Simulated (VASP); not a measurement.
Consider the following.

```
SrCl2
1.0
    0.00000     3.51958     3.51958
    3.51958     0.00000     3.51958
    3.51958     3.51958     0.00000
Sr Cl
1 2
Cartesian
  0.00000   0.00000   0.00000
  1.75979   1.75979   1.75979
  5.27936   5.27936   5.27936
```

Method: PBE GGA, VASP's PBE PAW potentials (set 64) (plane waves; VASP). Numerical set-up: 480 eV cut-off, 6×6×6 Γ-centred mesh, Gaussian smearing of 0.050 eV, potentials Sr_sv Cl.

Each row applies one change to this cell, which was relaxed at other settings and keeps the small stress of the first row; at a fixed cut-off the stress holds a Pulay part, so it need not integrate to ΔE exactly. Stress is in GPa, positive when the cell is compressed; gaps are those on the k-mesh, and 0.00 means metallic.

| change | ΔE (meV/atom) | σxx | σyy | σzz | largest shear component, with its sign (GPa) | largest force (eV/Å) | gap (eV) |
|---|---|---|---|---|---|---|---|
| none | 0.0 | 0.07 | 0.07 | 0.07 | 0.00 | 0.000 | 5.23 |
| isotropic strain of -1.5 % | ___ | ___ | ___ | ___ | ___ | ___ | ___ |
| uniaxial strain of +1.0 % along x | 0.3 | -0.58 | -0.10 | -0.10 | 0.00 | 0.000 | 5.17 |
| shear strain γ_xz = -1.0 % with the ions relaxed | 0.1 | 0.07 | 0.08 | 0.07 | 0.10 | 0.005 | 5.23 |
| isotropic strain of +1.0 % | 1.9 | -0.89 | -0.89 | -0.89 | 0.00 | 0.000 | 5.12 |
| biaxial strain of +2.0 % in the yz plane | 4.8 | -0.55 | -1.48 | -1.48 | 0.00 | 0.000 | 5.00 |
| isotropic strain of +1.5 % | 4.7 | -1.31 | -1.31 | -1.31 | 0.00 | 0.000 | 5.07 |
| shear strain γ_xy = -1.5 % with the ions relaxed | 0.2 | 0.08 | 0.08 | 0.08 | 0.14 | 0.008 | 5.23 |
| uniaxial strain of -4.0 % along y | ___ | ___ | ___ | ___ | ___ | ___ | ___ |

**Question.** What belongs in the gaps?

**Answer.** 
- uniaxial strain of -4.0 % along y, ΔE (meV/atom): 11.6
- uniaxial strain of -4.0 % along y, σxx: 0.89
- uniaxial strain of -4.0 % along y, σyy: 3.08
- uniaxial strain of -4.0 % along y, σzz: 0.89
- uniaxial strain of -4.0 % along y, largest shear component, with its sign (GPa): 0.00
- uniaxial strain of -4.0 % along y, largest force (eV/Å): 0.000
- uniaxial strain of -4.0 % along y, gap (eV): 5.16
- isotropic strain of -1.5 %, ΔE (meV/atom): 7.9
- isotropic strain of -1.5 %, σxx: 1.79
- isotropic strain of -1.5 %, σyy: 1.79
- isotropic strain of -1.5 %, σzz: 1.79
- isotropic strain of -1.5 %, largest shear component, with its sign (GPa): 0.00
- isotropic strain of -1.5 %, largest force (eV/Å): 0.000
- isotropic strain of -1.5 %, gap (eV): 5.41

Failed runs are left out, and for metals the shear rows, which the mesh's noise covers.

The compound is SrCl2 in the fluorite structure.
